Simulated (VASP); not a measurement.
## Be2C in VASP 6.6.1, single-point calculation

INCAR

```
LCHARG = .FALSE.
ISIF = 2
NBANDS = 11
LASPH = .TRUE.
PREC = Accurate
ENCUT = 520
NSW = 0
SIGMA = 0.02
IBRION = -1
LWAVE = .FALSE.
EDIFF = 1E-7
LREAL = .FALSE.
GGA = PE
ISMEAR = -1
NELM = 96
```

KPOINTS

```
KPOINTS created by Atomic Simulation Environment
0
Gamma
5 5 5
0 0 0
```

POSCAR

```
C  Be
 1.0000000000000000
     0.0000000000000000    4.0827299999999997    4.0827299999999997
     4.0827299999999997    0.0000000000000000    4.0827299999999997
     4.0827299999999997    4.0827299999999997   -0.0000000000000000
 C   Be
   1   2
Cartesian
 -0.0000000000000000  0.0000000000000000 -0.0000000000000000
  2.0413649999999994  2.0413649999999994  2.0413649999999994
  6.1240949999999996  6.1240949999999996  6.1240949999999996
```

The recommended PBE PAW datasets give the neutral cell 8 valence electrons.

Command

```
mpirun -np 1 vasp_std
```

OSZICAR

```
N       E                     dE             d eps       ncg     rms          rms(c)
DAV:   1     0.979404635844E+01    0.97940E+01   -0.21098E+03   220   0.483E+02
DAV:   2    -0.709197755223E+00   -0.10503E+02   -0.98416E+01   294   0.544E+01
DAV:   3    -0.334859077437E+01   -0.26394E+01   -0.24879E+01   303   0.197E+01
DAV:   4    -0.342997636930E+01   -0.81386E-01   -0.80962E-01   269   0.408E+00
DAV:   5    -0.343170976684E+01   -0.17334E-02   -0.17324E-02   322   0.535E-01    0.558E+00
DAV:   6    -0.446559976005E+01   -0.10339E+01   -0.45949E+01   310   0.118E+01    0.720E+00
DAV:   7    -0.263467266298E+01    0.18309E+01   -0.46445E+00   321   0.516E+00    0.191E+00
DAV:   8    -0.301008550875E+01   -0.37541E+00   -0.53847E+00   269   0.579E+00    0.476E+00
DAV:   9    -0.259369495069E+01    0.41639E+00   -0.43439E+00   301   0.358E+00    0.384E-01
DAV:  10    -0.259267888344E+01    0.10161E-02   -0.47972E-02   245   0.773E-01    0.195E-01
DAV:  11    -0.259341543817E+01   -0.73655E-03   -0.26601E-03   278   0.227E-01    0.114E-01
DAV:  12    -0.259352144253E+01   -0.10600E-03   -0.15584E-04   286   0.622E-02    0.917E-02
DAV:  13    -0.259330663623E+01    0.21481E-03   -0.12045E-03   338   0.656E-02    0.162E-02
DAV:  14    -0.259330564146E+01    0.99477E-06   -0.78992E-05   286   0.322E-02    0.455E-03
DAV:  15    -0.259330665284E+01   -0.10114E-05   -0.24520E-06   367   0.642E-03    0.709E-03
DAV:  16    -0.259330592681E+01    0.72604E-06   -0.11649E-06   245   0.314E-03    0.403E-03
DAV:  17    -0.259330557211E+01    0.35469E-06   -0.20604E-06   288   0.283E-03    0.104E-03
DAV:  18    -0.259330556388E+01    0.82323E-08   -0.11096E-07   134   0.123E-03
   1 F= -.25933056E+01 E0= -.25899739E+01  d E =-.666336E-02
```

Standard output (part)

```
POSCAR found type information on POSCAR C Be
 POSCAR found :  2 types and       3 ions
 LDA part: xc-table for (Slater+PW92), standard interpolation
 POSCAR, INCAR and KPOINTS ok, starting setup
 WAVECAR not read
 entering main loop
```

It converged. Results: gap between bands v and c on the k mesh -0.44 eV (bands overlap: a metal); least direct gap on the k mesh 0.00 eV; pressure -6.1 GPa. Band v is the last that the valence electrons fill when counted band by band, and c is the next.

Why shouldn't this run be trusted?

Cell typed in bohr. On sound settings PBE gives a gap of 1.16 eV on its mesh and a pressure of 1.5 GPa for the intended cell.

Run time: the VASP run behind this (3 atoms in its input) took 28 s of wall time on one MPI rank of Intel Xeon Platinum 8488C. The host was shared, so the time is rough.
